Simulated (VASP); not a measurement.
# YbSi (Pm-3m) in VASP: elastic constants with PBEsol

Aim: the elastic constants of YbSi with PBEsol.

Program: VASP 6.6.1. These are calculated values, not measurements. Logs are shortened: lines on timing, memory, paths and dates and some standing lists are left out, and cuts for length are marked.

### Step 1. The cell of the first run

The structure is cubic, space group Pm-3m (No. 221). The conventional cell has a = 3.416 Å, b = 3.416 Å, c = 3.416 Å, α = 90.00°, β = 90.00°, γ = 90.00°. Within 3.9 Å of Yb (site symmetry m-3m) lie 8 Si at 2.96 Å and 6 Yb at 3.42 Å. Si (site symmetry m-3m) has 8 Yb at 2.96 Å and 6 Si at 3.42 Å within 3.9 Å.

### Step 2. Elastic constants, PBEsol

Input file INCAR:

```
PREC = Accurate
ENCUT = 600
EDIFF = 1E-8
ISMEAR = 0
SIGMA = 0.05
LREAL = F
LASPH = T
NELM = 200
ALGO = Normal
ISIF = 3
LWAVE = F
LCHARG = T
GGA = PS
NBANDS = 21
IBRION = 6
NFREE = 2
POTIM = 0.015
NSW = 1
GGA_COMPAT = F
LMAXMIX = 6
```

Input file KPOINTS:

```
regular mesh
0
Gamma
  8 8 8
```

Input file POSCAR:

```
YbSi
1.0
    3.4164565820      0.0000000000      0.0000000000
    0.0000000000      3.4164565820      0.0000000000
    0.0000000000      0.0000000000      3.4164565820
Yb Si
1 1
Direct
    0.0000000000      0.0000000000      0.0000000000
    0.5000000000      0.5000000000      0.5000000000
```

Potentials or basis: VASP PAW PBE potentials, release 64 (Yb, Si).

On the command line:

```console
$ cat potpaw_PBE.64/Yb/POTCAR potpaw_PBE.64/Si/POTCAR > POTCAR
$ mpirun -np 1 vasp_std > vasp.out
```

OUTCAR:

```text
PREC = Accurate
   ENCUT = 600
   EDIFF = 1E-8
   ISMEAR = 0
   LREAL = F
   LASPH = T
   NELM = 200
   ISIF = 3
   GGA = PS
   IBRION = 6
   NFREE = 2
   POTIM = 0.015
   NSW = 1

 ion  position               nearest neighbor table
   1  0.000  0.000  0.000-   2 2.96   2 2.96   2 2.96   2 2.96   2 2.96   2 2.96   2 2.96   2 2.96

   2  0.500  0.500  0.500-   1 2.96   1 2.96   1 2.96   1 2.96   1 2.96   1 2.96   1 2.96   1 2.96

  LATTYP: Found a simple cubic cell.
 ALAT       =     3.4164565820

  Lattice vectors:

 A1 = (   3.4164565820,   0.0000000000,   0.0000000000)
 A2 = (   0.0000000000,   3.4164565820,   0.0000000000)
 A3 = (   0.0000000000,   0.0000000000,   3.4164565820)

Analysis of symmetry for initial positions (statically):
=====================================================================
 Subroutine PRICEL returns:
 Original cell was already a primitive cell.

 Routine SETGRP: Setting up the symmetry group for a
 simple cubic supercell.

 Subroutine GETGRP returns: Found 48 space group operations
 (whereof 48 operations were pure point group operations)
 out of a pool of 48 trial point group operations.

The static configuration has the point symmetry O_h .

Analysis of symmetry for dynamics (positions and initial velocities):
=====================================================================
 Subroutine PRICEL returns:
 Original cell was already a primitive cell.

 Routine SETGRP: Setting up the symmetry group for a
 simple cubic supercell.

 Subroutine GETGRP returns: Found 48 space group operations
 (whereof 48 operations were pure point group operations)
 out of a pool of 48 trial point group operations.

The dynamic configuration has the point symmetry O_h .

[... 343 lines left out ...]
 cond. band min:       5.0248479965   @ k =   0.0000   0.1250   0.0000
 fundamental gap:      0.0335356708
 Fermi energy:         5.0219823546

 k-point     1 :       0.0000    0.0000    0.0000
  band No.  band energies     occupation
      1     -46.3928      2.00000
      2     -18.5332      2.00000
      3     -18.5332      2.00000
      4     -18.5331      2.00000
      5      -5.0381      2.00000
      6       4.3549      2.00000
[... 565 lines left out ...]
     20      12.7004      0.00000
     21      13.4707      0.00000

 [... further k-points ...]

------------------------ aborting loop because EDIFF is reached ----------------------------------------

  FORCE on cell =-STRESS in cart. coord.  units (eV):
  Direction    XX          YY          ZZ          XY          YZ          ZX
  --------------------------------------------------------------------------------------
  -------------------------------------------------------------------------------------
  Total       -0.0049479     -0.0021180     -0.0021180      0.0000000     -0.0000000      0.0000000
  in kB       -0.1987934     -0.0850973     -0.0850973      0.0000000     -0.0000000      0.0000000
  external PRESSURE =      -0.1229960 kB  Pullay stress =       0.0000000 kB
[... 17 lines left out ...]
  FREE ENERGIE OF THE ION-ELECTRON SYSTEM (eV)
  ---------------------------------------------------
  free  energy   TOTEN  =       -10.6322943877 eV

  energy  without entropy=      -10.6300794031  energy(sigma->0) =      -10.63118690

 INTERNAL STRAIN TENSORS FROM STRAINED CELLS
 ============================================

 INTERNAL STRAIN TENSOR FOR ION    1 for displacements in x,y,z  (eV/Angst):
          X           Y           Z          XY          YZ          ZX
  --------------------------------------------------------------------------------
  x     0.00000     0.00000     0.00000     0.00000     0.00000    -0.00000
  y     0.00000     0.00000     0.00000     0.00000     0.00000     0.00000
  z     0.00000     0.00000     0.00000     0.00000     0.00000     0.00000

 INTERNAL STRAIN TENSORS FROM DISPLACED ATOMS
 ============================================

 INTERNAL STRAIN TENSOR FOR ION    1 for displacements in x,y,z  (eV/Angst):
          X           Y           Z          XY          YZ          ZX
  --------------------------------------------------------------------------------
  x     0.00000     0.00000     0.00000     0.00000     0.00000     0.00000
  y     0.00000     0.00000     0.00000     0.00000     0.00000     0.00000
  z     0.00000     0.00000     0.00000     0.00000     0.00000     0.00000

 INTERNAL STRAIN TENSOR FOR ION    2 for displacements in x,y,z  (eV/Angst):
          X           Y           Z          XY          YZ          ZX
  --------------------------------------------------------------------------------
  x     0.00000     0.00000     0.00000     0.00000     0.00000     0.00000
  y     0.00000     0.00000     0.00000     0.00000     0.00000     0.00000
  z     0.00000     0.00000     0.00000     0.00000     0.00000     0.00000

 Eigenvectors and eigenvalues of the dynamical matrix
 ----------------------------------------------------

   1 f  =    6.324422 THz    39.737516 2PiTHz  210.960015 cm-1    26.155697 meV
             X         Y         Z           dx          dy          dz
      0.000000  0.000000  0.000000     0.372656   -0.000000   -0.000000
      1.708228  1.708228  1.708228    -0.927970   -0.000000    0.000000
[... 21 lines left out ...]
   6 f/i=    0.007006 THz     0.044018 2PiTHz    0.233687 cm-1     0.028973 meV
             X         Y         Z           dx          dy          dz
      0.000000  0.000000  0.000000     0.738739   -0.298997   -0.475387
      1.708228  1.708228  1.708228     0.296664   -0.120072   -0.190907

--------------------------------------------------------------------------------------------------------

 ELASTIC MODULI CONTR FROM IONIC RELAXATION (kBar)
 Direction    XX          YY          ZZ          XY          YZ          ZX
 --------------------------------------------------------------------------------
 XX           0.0000      0.0000      0.0000      0.0000      0.0000      0.0000
 YY           0.0000      0.0000      0.0000      0.0000      0.0000      0.0000
 ZZ           0.0000      0.0000      0.0000      0.0000      0.0000      0.0000
 XY           0.0000      0.0000      0.0000      0.0000      0.0000      0.0000
 YZ           0.0000      0.0000      0.0000      0.0000      0.0000      0.0000
 ZX           0.0000      0.0000      0.0000      0.0000      0.0000      0.0000
 --------------------------------------------------------------------------------

 TOTAL ELASTIC MODULI (kBar)
 Direction    XX          YY          ZZ          XY          YZ          ZX
 --------------------------------------------------------------------------------
 XX         135.5774    943.0650    943.0650      0.0000      0.0000      0.0000
 YY         943.0650    135.5774    943.0650     -0.0000      0.0000      0.0000
 ZZ         943.0650    943.0650    135.5774      0.0000      0.0000      0.0000
 XY           0.0000     -0.0000      0.0000    520.9434      0.0000      0.0000
 YZ           0.0000      0.0000      0.0000      0.0000    520.9434      0.0000
 ZX           0.0000      0.0000      0.0000      0.0000      0.0000    520.9434
 --------------------------------------------------------------------------------
```

OSZICAR:

```text
N       E                     dE             d eps       ncg     rms          rms(c)
DAV:   1     0.145705212197E+03    0.14571E+03   -0.10773E+04  2034   0.951E+03
DAV:   2     0.987022300564E+01   -0.13583E+03   -0.12974E+03  1898   0.752E+02
[... 464 lines left out ...]
DAV:   5    -0.106322943411E+02    0.32817E-04   -0.13112E-04  4591   0.510E-01    0.187E-02
DAV:   6    -0.106322945327E+02   -0.19162E-06   -0.13986E-05  5932   0.118E-01    0.112E-02
DAV:   7    -0.106322944182E+02    0.11451E-06   -0.27708E-06  5981   0.287E-02    0.642E-03
DAV:   8    -0.106322943725E+02    0.45663E-07   -0.28116E-07  6044   0.178E-02    0.396E-03
DAV:   9    -0.106322943880E+02   -0.15467E-07   -0.18411E-07  5532   0.513E-03    0.128E-03
DAV:  10    -0.106322943877E+02    0.30013E-09   -0.10006E-08  3060   0.759E-04
  17 F= -.10632294E+02 E0= -.10631187E+02  d E =-.221498E-02
```

Run time: 29 min. Hardware: 1 thread of AMD EPYC 9R45 (Zen 5), shared host; peak memory 0.39 GiB.

What came out:

- Elastic constants C11, C12, C44: 14, 94, 52 GPa
- Voigt bulk modulus: 67 GPa
- Highest phonon frequency at Γ: 211 cm⁻¹

Phonon frequencies in cm⁻¹ (negative: imaginary):
| q point | frequencies |
| --- | --- |
| (0.000, 0.000, 0.000) | 0 0 0 211 211 211 |

Elastic tensor in Voigt notation (GPa, in the Cartesian axes of the cell as first typed):
```
14 94 94  0  0  0
94 14 94  0  0  0
94 94 14  0  0  0
 0  0  0 52  0  0
 0  0  0  0 52  0
 0  0  0  0  0 52
```

Clamped-ion elastic tensor (GPa):
```
14 94 94  0  0  0
94 14 94  0  0  0
94 94 14  0  0  0
 0  0  0 52  0  0
 0  0  0  0 52  0
 0  0  0  0  0 52
```

Caveat: the elastic tensor has a negative eigenvalue, so either the cell is unstable as it stands or the mesh is too thin; the PAW data sets were made with another functional, which shifts forces and pressure a little; spin-orbit coupling is left out, which moves the levels of the heavy elements.
